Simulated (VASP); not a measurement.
Method: LDA (Ceperley-Alder, Perdew-Zunger), VASP's LDA PAW potentials (set 64) (plane waves; VASP 6.6.1).

Gaps are without spin-orbit coupling.

```
Quantity                                              Result
---------------------------------------------  -------------
volume per atom                                12.52 Å³/atom
band gap (over mesh and band path)                   2.94 eV
smallest direct gap (over mesh and band path)        3.37 eV
```

Question: Which relaxed crystal gives these values?
A. Na2S, Fm-3m (225)
B. PbI2, P6_3mc (186)
C. CdF2, Fm-3m (225)
D. BaF2, Fm-3m (225)

Answer: C, CdF2, Fm-3m (225)
